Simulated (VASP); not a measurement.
Level of theory: PBE GGA, VASP's PBE PAW potentials (set 64) (plane waves; VASP).

VASP ran on this input.

File KPOINTS:
```
Automatic mesh
0
Gamma
11 11 6
0 0 0
```

File POSCAR:
```
TiSe2
1
    1.5985019624    -2.7686868679    -0.0000000000
    1.5985019624     2.7686868679    -0.0000000000
    0.0000000000    -0.0000000000     5.3759420483
Ti Se
1 2
Direct
  0.0000000000   0.0000000000   0.0000000000
  0.3333330000   0.6666670000   0.2949287090
  0.6666670000   0.3333330000   0.7050712910
```

**INCAR**
```
# general
SYSTEM  = TiSe2
PREC    = Accurate
ENCUT   = 500
LREAL   = .FALSE.
LASPH   = .TRUE.

# electronic loop
EDIFF   = 1E-6
NELM    = 100
ALGO    = Normal
LMAXMIX = 4

# smearing
ISMEAR  = 1
SIGMA   = 0.1

# functional
GGA     = PE

# ions
IBRION  = 2
NSW     = 40
ISIF    = 3
EDIFFG  = -0.02
PSTRESS = 300

# output
LWAVE   = .FALSE.
LCHARG  = .FALSE.
```

POTCAR, in this order: Ti_sv Se (PBE.64 set). Program: vasp_std.

Output of the run:

### OSZICAR
```
       N       E                     dE             d eps       ncg     rms          rms(c)
DAV:   1     0.202681797638E+03    0.20268E+03   -0.11803E+04  2688   0.152E+03
DAV:   2     0.842670194726E+00   -0.20184E+03   -0.19979E+03  2824   0.389E+02
DAV:   3    -0.180575263778E+02   -0.18900E+02   -0.18457E+02  4112   0.103E+02
DAV:   4    -0.185253524591E+02   -0.46783E+00   -0.46756E+00  3112   0.171E+01
DAV:   5    -0.185412487092E+02   -0.15896E-01   -0.15896E-01  4280   0.270E+00    0.148E+01
DAV:   6    -0.177010345990E+02    0.84021E+00   -0.23344E+01  3528   0.401E+01    0.753E+00
DAV:   7    -0.170272673814E+02    0.67377E+00   -0.11695E+01  3592   0.244E+01    0.528E+00
DAV:   8    -0.169162232966E+02    0.11104E+00   -0.12679E+00  3368   0.981E+00    0.109E+00
DAV:   9    -0.169160422337E+02    0.18106E-03   -0.64540E-02  3424   0.260E+00    0.346E-01
DAV:  10    -0.169166156545E+02   -0.57342E-03   -0.39824E-03  3264   0.556E-01    0.992E-02
DAV:  11    -0.169166671428E+02   -0.51488E-04   -0.63928E-04  3336   0.234E-01    0.751E-02
DAV:  12    -0.169166429480E+02    0.24195E-04   -0.18499E-04  3536   0.109E-01    0.291E-02
DAV:  13    -0.169166480774E+02   -0.51294E-05   -0.22969E-05  3096   0.482E-02    0.644E-03
DAV:  14    -0.169166473332E+02    0.74419E-06   -0.37468E-07  1664   0.610E-03
   1 F= -.80065538E+01 E0= -.80067032E+01  d E =-.800655E+01
```

### OUTCAR
```
------------------------ aborting loop because EDIFF is reached ----------------------------------------
  FORCE on cell =-STRESS in cart. coord.  units (eV):
  Direction    XX          YY          ZZ          XY          YZ          ZX
  --------------------------------------------------------------------------------------
  Total        8.9276358      8.9276374      8.8507838      0.0000000     -0.0000000      0.0000000
  in kB      300.5906424    300.5906973    298.0030621      0.0000000     -0.0000000      0.0000000
  external PRESSURE =      -0.2718661 kB  Pullay stress =     300.0000000 kB
  volume of cell :       47.59
      direct lattice vectors                 reciprocal lattice vectors
     1.598501962 -2.768686868  0.000000000     0.312792860 -0.180591025  0.000000000
     1.598501962  2.768686868  0.000000000     0.312792860  0.180591025  0.000000000
     0.000000000  0.000000000  5.375942048     0.000000000  0.000000000  0.186013910
  FREE ENERGIE OF THE ION-ELECTRON SYSTEM (eV)
  ---------------------------------------------------
  free  energy   TOTEN  =       -16.9166473332 eV

  energy  without entropy=      -16.9170955473  energy(sigma->0) =      -16.91679674
  enthalpy is  TOTEN    =        -8.0065538413 eV   P V=        8.9100934919

 reached required accuracy - stopping structural energy minimisation
```
(Selected blocks of OUTCAR.)

Without a dispersion term in the relaxation, distances and binding between the weakly bound layers, chains or molecules are unreliable, and so is what depends on them.

The compound is TiSe2 in the 1T layered structure. It was relaxed first under an external pressure of 30 GPa.
